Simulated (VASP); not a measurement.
# H on W(110): binding against coverage, part 8 of 10

Aim: adsorption energy and work function of H on W(110) from low coverage to a full layer.

VASP 6.6.1, plane waves and PAW; the level of theory is named at each step.

So far. Step 16 (The vacuum level with the adsorbate, coverage 3/4 …): The vacuum level lies 4.57 eV above the Fermi level at the upper face; the two faces differ by 0.37 eV, the step that the slab's dipole of -0.058 e·Å makes. Step 17 (Surface relaxation, cell 3 x 3, k-mesh 4×4×1): The run ended after 6 ionic steps, 0.470 eV below its first step, once the forces on the free atoms met EDIFFG = -0.03.

## Step 18: The vacuum level, cell 3 x 3, k-mesh 4×4×1

Level of this step: PBE; plane waves and PAW (W) (VASP).

Input file INCAR:

```
SYSTEM = W
PREC = Normal
ENCUT = 320
EDIFF = 1E-06
NELM = 120
ISMEAR = 1
SIGMA = 0.15
LREAL = Auto
ALGO = Fast
GGA = PE
NBANDS = 104
LASPH = .TRUE.
LORBIT = 11
LWAVE = .FALSE.
LCHARG = .FALSE.
KPAR = 4
NCORE = 2
IDIPOL = 3
LDIPOL = .TRUE.
DIPOL = 0.5 0.5 0.496
LVHAR = .TRUE.
LVACPOTAV = .TRUE.
```

Input file POSCAR:

```
W
1.0
    9.5161849146      0.0000000000      0.0000000000
    4.7580924573      6.7289588841      0.0000000000
    0.0000000000      0.0000000000     19.4859725894
W
27
Selective dynamics
Direct
    0.0000000000      0.0000000000      0.3848922600  F F F
    0.3333333300      0.0000000000      0.3848922600  F F F
    0.6666666700      0.0000000000      0.3848922600  F F F
    0.0000000000      0.3333333300      0.3848922600  F F F
    0.3333333300      0.3333333300      0.3848922600  F F F
    0.6666666700      0.3333333300      0.3848922600  F F F
    0.0000000000      0.6666666700      0.3848922600  F F F
    0.3333333300      0.6666666700      0.3848922600  F F F
    0.6666666700      0.6666666700      0.3848922600  F F F
    0.8333333300      0.3333333300      0.4961985834  T T T
    0.1666666700      0.3333333300      0.4961985834  T T T
    0.5000000000      0.3333333300      0.4961985834  T T T
    0.8333333300      0.6666666700      0.4961985834  T T T
    0.1666666700      0.6666666700      0.4961985834  T T T
    0.5000000000      0.6666666700      0.4961985834  T T T
    0.8333333300      0.0000000000      0.4961985834  T T T
    0.1666666700      0.0000000000      0.4961985834  T T T
    0.5000000000      0.0000000000      0.4961985834  T T T
    0.0000000000      0.0000000000      0.6073993974  T T T
    0.3333333300      0.0000000000      0.6073993974  T T T
    0.6666666700      0.0000000000      0.6073993974  T T T
    0.0000000000      0.3333333300      0.6073993974  T T T
    0.3333333300      0.3333333300      0.6073993974  T T T
    0.6666666700      0.3333333300      0.6073993974  T T T
    0.0000000000      0.6666666700      0.6073993974  T T T
    0.3333333300      0.6666666700      0.6073993974  T T T
    0.6666666700      0.6666666700      0.6073993974  T T T
```

Input file KPOINTS:

```
Automatic mesh
0
Gamma
4 4 1
0 0 0
```

PAW data sets: W (PBE family, release 64).

The run is started by

```
> mpirun -np 8 vasp_std
```

Log:

```text
[... set-up lines as in an earlier step ...]
 entering main loop
       N       E                     dE             d eps       ncg     rms          rms(c)
DAV:   1     0.683602779988E+03    0.68360E+03   -0.45667E+04  1456   0.836E+02
DAV:   2    -0.226045957531E+03   -0.90965E+03   -0.86167E+03  2056   0.212E+02
DAV:   3    -0.336516369796E+03   -0.11047E+03   -0.10590E+03  1760   0.749E+01
DAV:   4    -0.345477902689E+03   -0.89615E+01   -0.87445E+01  2480   0.181E+01
[...]
RMM:  24    -0.324584750633E+03   -0.81503E-05   -0.10359E-06  1045   0.186E-03    0.531E-04
RMM:  25    -0.324584753119E+03   -0.24859E-05   -0.64459E-07  1003   0.155E-03    0.427E-04
RMM:  26    -0.324584753259E+03   -0.13991E-06   -0.32949E-07   860   0.119E-03
 [... a notice as in an earlier step ...]

   1 F= -.32458475E+03 E0= -.32457436E+03  d E =-.311780E-01
```

The job ended after 54 s (8 MPI ranks of Intel Xeon 6975P-C (Granite Rapids), shared host; peak memory 2.9 GiB; 7 min of CPU time).

From OUTCAR (step 18):

```text
  Total      -41.4441983    -29.4292410     -1.1135744      0.0000000      0.0000000      0.0000000
  in kB      -53.2159097    -37.7882525     -1.4298715      0.0000000      0.0000000      0.0000000
  external PRESSURE =     -30.8113446 kB  Pullay stress =       0.0000000 kB

 POSITION                                       TOTAL-FORCE (eV/Angst)
 -----------------------------------------------------------------------------------
      0.00000      0.00000      7.50000         0.000000     -0.000000     -0.010107
      3.17206      0.00000      7.50000         0.000000      0.000000     -0.010107
      6.34412      0.00000      7.50000        -0.000000      0.000000     -0.010107
      1.58603      2.24299      7.50000         0.000000      0.000000     -0.010107
      4.75809      2.24299      7.50000        -0.000000     -0.000000     -0.010107
      7.93015      2.24299      7.50000         0.000000      0.000000     -0.010107
      3.17206      4.48597      7.50000        -0.000000     -0.000000     -0.010107
      6.34412      4.48597      7.50000         0.000000      0.000000     -0.010107
      9.51618      4.48597      7.50000         0.000000     -0.000000     -0.010107
      9.51618      2.24299      9.66891         0.000000      0.000000     -0.016973
      3.17206      2.24299      9.66891        -0.000000      0.000000     -0.016973
      6.34412      2.24299      9.66891         0.000000     -0.000000     -0.016973
     11.10222      4.48597      9.66891         0.000000     -0.000000     -0.016973
      4.75809      4.48597      9.66891        -0.000000      0.000000     -0.016973
[...]
-----------------------------------------------------------------------------------
    total drift:                               -0.000000     -0.000000     -0.052067

  FREE ENERGIE OF THE ION-ELECTRON SYSTEM (eV)
  ---------------------------------------------------
  free  energy   TOTEN  =      -324.5847532588 eV

  energy  without entropy=     -324.5535752327  energy(sigma->0) =     -324.57436058

[... 2 parts as in an earlier step ...]

[... 1 further part left out ...]
[key lines of the parts left out:]
E-fermi :  -0.4710
```

The vacuum level lies 4.87 eV above the Fermi level at the upper face; both faces agree, as the slab has next to no dipole.

The program found no field-free point at its default tolerance, but its printed level agrees with the flat part of the planar average.

## Step 19: Relaxing the adsorbate, coverage 1/9, k-mesh 4×4×1

This step: PBE; plane waves and PAW (W, H) (VASP 6.6.1).

System of this step: HW27 (W(110)). The cell holds 28 atoms: 27 W and 1 H. Cell: a = 9.516 Å, b = 8.241 Å, c = 19.486 Å, α = 90.0°, β = 90.0°, γ = 54.7°. It derives from W. 1 H over hollow sites of a 3 x 3 cell of W(110). Vacuum lies along c.

Input file INCAR:

```
SYSTEM = HW27
PREC = Normal
ENCUT = 320
EDIFF = 1E-05
NELM = 120
ISMEAR = 1
SIGMA = 0.15
LREAL = Auto
ALGO = Fast
GGA = PE
NBANDS = 104
LASPH = .TRUE.
LORBIT = 11
LWAVE = .FALSE.
LCHARG = .FALSE.
KPAR = 4
NCORE = 2
IBRION = 2
NSW = 45
ISIF = 2
EDIFFG = -0.03
POTIM = 0.4
MAXMIX = 40
IDIPOL = 3
LDIPOL = .TRUE.
DIPOL = 0.5 0.5 0.502
```

Input file POSCAR:

```
HW27
1.0
    9.5161849146      0.0000000000      0.0000000000
    4.7580924573      6.7289588841      0.0000000000
    0.0000000000      0.0000000000     19.4859725894
W H
27 1
Selective dynamics
Direct
    0.0000000000      0.0000000000      0.3848922600  F F F
    0.3333333300      0.0000000000      0.3848922600  F F F
    0.6666666700      0.0000000000      0.3848922600  F F F
    0.0000000000      0.3333333300      0.3848922600  F F F
    0.3333333300      0.3333333300      0.3848922600  F F F
    0.6666666700      0.3333333300      0.3848922600  F F F
    0.0000000000      0.6666666700      0.3848922600  F F F
    0.3333333300      0.6666666700      0.3848922600  F F F
    0.6666666700      0.6666666700      0.3848922600  F F F
    0.8333333300      0.3333333300      0.4961985800  T T T
    0.1666666700      0.3333333300      0.4961985800  T T T
    0.5000000000      0.3333333300      0.4961985800  T T T
    0.8333333300      0.6666666700      0.4961985800  T T T
    0.1666666700      0.6666666700      0.4961985800  T T T
    0.5000000000      0.6666666700      0.4961985800  T T T
    0.8333333300      0.0000000000      0.4961985800  T T T
    0.1666666700      0.0000000000      0.4961985800  T T T
    0.5000000000      0.0000000000      0.4961985800  T T T
    0.0000000000      0.0000000000      0.6073994000  T T T
    0.3333333300      0.0000000000      0.6073994000  T T T
    0.6666666700      0.0000000000      0.6073994000  T T T
    0.0000000000      0.3333333300      0.6073994000  T T T
    0.3333333300      0.3333333300      0.6073994000  T T T
    0.6666666700      0.3333333300      0.6073994000  T T T
    0.0000000000      0.6666666700      0.6073994000  T T T
    0.3333333300      0.6666666700      0.6073994000  T T T
    0.6666666700      0.6666666700      0.6073994000  T T T
    0.1250000000      0.0833333300      0.6484545700  T T T
```

KPOINTS is that of step 18.

PAW data sets: W and H (PBE family, release 64).

The run is started by

```
> mpirun -np 8 vasp_std
```

Log:

```text
[banner, memory and clock lines left out]
running    8 mpi-ranks, on    1 nodes
[...]
LDA part: xc-table for (Slater+PW92), standard interpolation
 POSCAR, INCAR and KPOINTS ok, starting setup
[...]
entering main loop
       N       E                     dE             d eps       ncg     rms          rms(c)
DAV:   1     0.684381096692E+03    0.68438E+03   -0.45669E+04  1456   0.838E+02
DAV:   2    -0.232516660840E+03   -0.91690E+03   -0.87385E+03  2080   0.213E+02
DAV:   3    -0.340555071151E+03   -0.10804E+03   -0.10377E+03  1752   0.750E+01
DAV:   4    -0.349732235917E+03   -0.91772E+01   -0.89715E+01  2424   0.179E+01
[...]
RMM:  28    -0.328567047438E+03   -0.22360E-03   -0.20632E-03  2094   0.637E-02    0.676E-02
RMM:  29    -0.328567070785E+03   -0.23347E-04   -0.14949E-04  1651   0.261E-02    0.554E-02
RMM:  30    -0.328567071595E+03   -0.81005E-06   -0.67929E-05  1330   0.165E-02
   1 F= -.32856707E+03 E0= -.32856843E+03  d E =-.328567E+03
[... from here on, the cycles between the ionic steps are left out ...]
   2 F= -.32866593E+03 E0= -.32866772E+03  d E =-.988556E-01
   3 F= -.32868072E+03 E0= -.32868266E+03  d E =-.113648E+00
   4 F= -.32870212E+03 E0= -.32870395E+03  d E =-.213982E-01
   5 F= -.32872125E+03 E0= -.32872275E+03  d E =-.405338E-01
   6 F= -.32873828E+03 E0= -.32873938E+03  d E =-.170250E-01
   7 F= -.32874748E+03 E0= -.32874786E+03  d E =-.262263E-01
   8 F= -.32875484E+03 E0= -.32875481E+03  d E =-.736061E-02
   9 F= -.32875549E+03 E0= -.32875529E+03  d E =-.800827E-02
  10 F= -.32875700E+03 E0= -.32875688E+03  d E =-.151235E-02
  11 F= -.32875708E+03 E0= -.32875699E+03  d E =-.158894E-02
  12 F= -.32875710E+03 E0= -.32875700E+03  d E =-.161038E-02
  13 F= -.32875751E+03 E0= -.32875746E+03  d E =-.408315E-03
  14 F= -.32875754E+03 E0= -.32875750E+03  d E =-.438924E-03
[...]
reached required accuracy - stopping structural energy minimisation
```

It took 4.3 min on 8 MPI ranks; peak memory 3.3 GiB.

Parts of OUTCAR (step 19):

```text
  Total      -41.7195944    -29.1388816     -1.7572795      0.0000000      0.1897113      0.0000000
  in kB      -53.5695287    -37.4154202     -2.2564130      0.0000000      0.2435964      0.0000000
  external PRESSURE =     -31.0804540 kB  Pullay stress =       0.0000000 kB

 POSITION                                       TOTAL-FORCE (eV/Angst)
 -----------------------------------------------------------------------------------
      0.00000      0.00000      7.50000         0.012928     -0.008127     -0.030323
      3.17206      0.00000      7.50000        -0.012928     -0.008127     -0.030323
      6.34412      0.00000      7.50000        -0.000000      0.038822     -0.005438
      1.58603      2.24299      7.50000        -0.000000      0.028210      0.037599
      4.75809      2.24299      7.50000        -0.014085     -0.045316      0.001600
      7.93015      2.24299      7.50000         0.014085     -0.045316      0.001600
      3.17206      4.48597      7.50000        -0.032431      0.016261     -0.031191
      6.34412      4.48597      7.50000        -0.000000     -0.040822      0.046613
      9.51618      4.48597      7.50000         0.032431      0.016261     -0.031191
      9.51576      2.24146      9.67190        -0.001076     -0.000055     -0.000860
      3.17249      2.24146      9.67190         0.001076     -0.000055     -0.000860
      6.34412      2.24156      9.66759         0.000000     -0.002676      0.008572
     11.10222      4.48250      9.67025         0.000000      0.006155     -0.008534
      4.75685      4.48516      9.67101        -0.002192      0.001077     -0.004101
[...]
-----------------------------------------------------------------------------------
    total drift:                                0.000009     -0.006566     -0.045479

  FREE ENERGIE OF THE ION-ELECTRON SYSTEM (eV)
  ---------------------------------------------------
  free  energy   TOTEN  =      -328.7575373442 eV

  energy  without entropy=     -328.7574177718  energy(sigma->0) =     -328.75749749

[... 3 parts as in an earlier step ...]

[... 1 further part left out ...]
[key lines of the parts left out:]
E-fermi :  -0.4291
```

The run ended after 14 ionic steps, 0.190 eV below its first step, once the forces on the free atoms met EDIFFG = -0.03.

## Step 20: The vacuum level with the adsorbate, coverage 1/9, k-mesh 4×4×1

Input file INCAR:

```
SYSTEM = HW27
PREC = Normal
ENCUT = 320
EDIFF = 1E-06
NELM = 120
ISMEAR = 1
SIGMA = 0.15
LREAL = Auto
ALGO = Fast
GGA = PE
NBANDS = 104
LASPH = .TRUE.
LORBIT = 11
LWAVE = .FALSE.
LCHARG = .FALSE.
KPAR = 4
NCORE = 2
IDIPOL = 3
LDIPOL = .TRUE.
DIPOL = 0.5 0.5 0.502
LVHAR = .TRUE.
LVACPOTAV = .TRUE.
```

Input file POSCAR:

```
HW27
1.0
    9.5161849146      0.0000000000      0.0000000000
    4.7580924573      6.7289588841      0.0000000000
    0.0000000000      0.0000000000     19.4859725894
W H
27 1
Selective dynamics
Direct
    0.0000000000      0.0000000000      0.3848922600  F F F
    0.3333333300      0.0000000000      0.3848922600  F F F
    0.6666666700      0.0000000000      0.3848922600  F F F
    0.0000000000      0.3333333300      0.3848922600  F F F
    0.3333333300      0.3333333300      0.3848922600  F F F
    0.6666666700      0.3333333300      0.3848922600  F F F
    0.0000000000      0.6666666700      0.3848922600  F F F
    0.3333333300      0.6666666700      0.3848922600  F F F
    0.6666666700      0.6666666700      0.3848922600  F F F
    0.8334025435      0.3331057787      0.4963518056  T T T
    0.1668250078      0.3331057787      0.4963518056  T T T
    0.5001061783      0.3331209734      0.4961308810  T T T
    0.8335912950      0.6661507400      0.4962671956  T T T
    0.1665964110      0.6665466371      0.4963061257  T T T
    0.5001902919      0.6665466371      0.4963061257  T T T
    0.8338311566      0.9993570269      0.4960453152  T T T
    0.1667882102      0.9997569197      0.4963208054  T T T
    0.5001451465      0.9993570269      0.4960453152  T T T
    0.9994654846      0.9979362901      0.6087476109  T T T
    0.3359315554      0.9979362901      0.6087476109  T T T
    0.6674948857      0.9983435686      0.6075175344  T T T
    0.9993759161      0.3345814979      0.6081141179  T T T
    0.3342018299      0.3324547191      0.6075615481  T T T
    0.6666767809      0.3324547191      0.6075615481  T T T
    0.0002577568      0.6659826831      0.6075609572  T T T
    0.3354816229      0.6623700841      0.6072100873  T T T
    0.6670929001      0.6659826831      0.6075609572  T T T
    0.1191014230      0.0951304840      0.6634265502  T T T
```

KPOINTS is that of step 19.

The run is started by

```
> mpirun -np 8 vasp_std
```

Log:

```text
[... set-up lines as in an earlier step ...]
 entering main loop
       N       E                     dE             d eps       ncg     rms          rms(c)
DAV:   1     0.681303452081E+03    0.68130E+03   -0.45642E+04  1456   0.838E+02
DAV:   2    -0.233404535152E+03   -0.91471E+03   -0.87230E+03  2088   0.213E+02
DAV:   3    -0.340248574460E+03   -0.10684E+03   -0.10266E+03  1720   0.746E+01
DAV:   4    -0.349830614780E+03   -0.95820E+01   -0.93515E+01  2440   0.181E+01
[...]
RMM:  31    -0.328757566994E+03   -0.50796E-05   -0.39377E-06  1234   0.327E-03    0.244E-03
RMM:  32    -0.328757568554E+03   -0.15603E-05   -0.56095E-07   948   0.207E-03    0.127E-03
RMM:  33    -0.328757569063E+03   -0.50894E-06   -0.20681E-07   865   0.112E-03
 [... a notice as in an earlier step ...]

   1 F= -.32875757E+03 E0= -.32875753E+03  d E =-.120445E-03
```

Run time: 68 s. Hardware: 8 MPI ranks; peak memory 3 GiB; 8.9 min of CPU time.

Parts of OUTCAR (step 20):

```text
  Total      -41.7149555    -29.1402826     -1.7603320      0.0000000      0.1917473      0.0000000
  in kB      -53.5635722    -37.4172191     -2.2603325      0.0000000      0.2462107      0.0000000
  external PRESSURE =     -31.0803746 kB  Pullay stress =       0.0000000 kB

 POSITION                                       TOTAL-FORCE (eV/Angst)
 -----------------------------------------------------------------------------------
      0.00000      0.00000      7.50000         0.010692     -0.008171     -0.031235
      3.17206      0.00000      7.50000        -0.010692     -0.008171     -0.031235
      6.34412      0.00000      7.50000        -0.000000      0.039309     -0.007582
      1.58603      2.24299      7.50000         0.000000      0.028822      0.036629
      4.75809      2.24299      7.50000        -0.014431     -0.045207      0.000542
      7.93015      2.24299      7.50000         0.014431     -0.045207      0.000542
      3.17206      4.48597      7.50000        -0.031297      0.016347     -0.032442
      6.34412      4.48597      7.50000        -0.000000     -0.041492      0.043722
      9.51618      4.48597      7.50000         0.031297      0.016347     -0.032442
      9.51576      2.24146      9.67190        -0.000815     -0.000522      0.000787
      3.17249      2.24146      9.67190         0.000815     -0.000522      0.000787
      6.34412      2.24156      9.66759        -0.000000     -0.004160      0.004973
     11.10222      4.48250      9.67025         0.000000      0.005832     -0.005880
      4.75685      4.48516      9.67101        -0.003111      0.001087     -0.001079
[...]
-----------------------------------------------------------------------------------
    total drift:                                0.000009     -0.006722     -0.039103

  FREE ENERGIE OF THE ION-ELECTRON SYSTEM (eV)
  ---------------------------------------------------
  free  energy   TOTEN  =      -328.7575690632 eV

  energy  without entropy=     -328.7574486181  energy(sigma->0) =     -328.75752891

[... 2 parts as in an earlier step ...]

[... 1 further part left out ...]
[key lines of the parts left out:]
E-fermi :  -0.4314
```

At the end the adsorbate's closest contact with the slab is H-W at 1.94 Å, 1.61 Å to the side of the slab's atom, and its lowest atom lies 1.07 Å above the highest atom of the slab.

The vacuum level lies 4.82 eV above the Fermi level at the upper face; both faces agree, as the slab has next to no dipole.

The program found no field-free point at its default tolerance, but its printed level agrees with the flat part of the planar average.

(Part 8 of 10 ends here.)

[Lines on the potential files, build, host, timing and source positions are cut from VASP's logs without a mark.]

[Logs are printed without paths, hosts, clocks, repeated set-up lines and the standing remarks that a program may print on its own settings, such as how far it seeks lower states.]

[Hosts, paths, dates, database ids (printed as entryN), source tags and the programs' standing remarks are cut or masked in the printed files.]

[Runs that stopped without an error message from VASP are left out.]

[In band tables of VASP the shares of atoms and orbitals are scaled to a sum of 1 inside the atoms' spheres.]
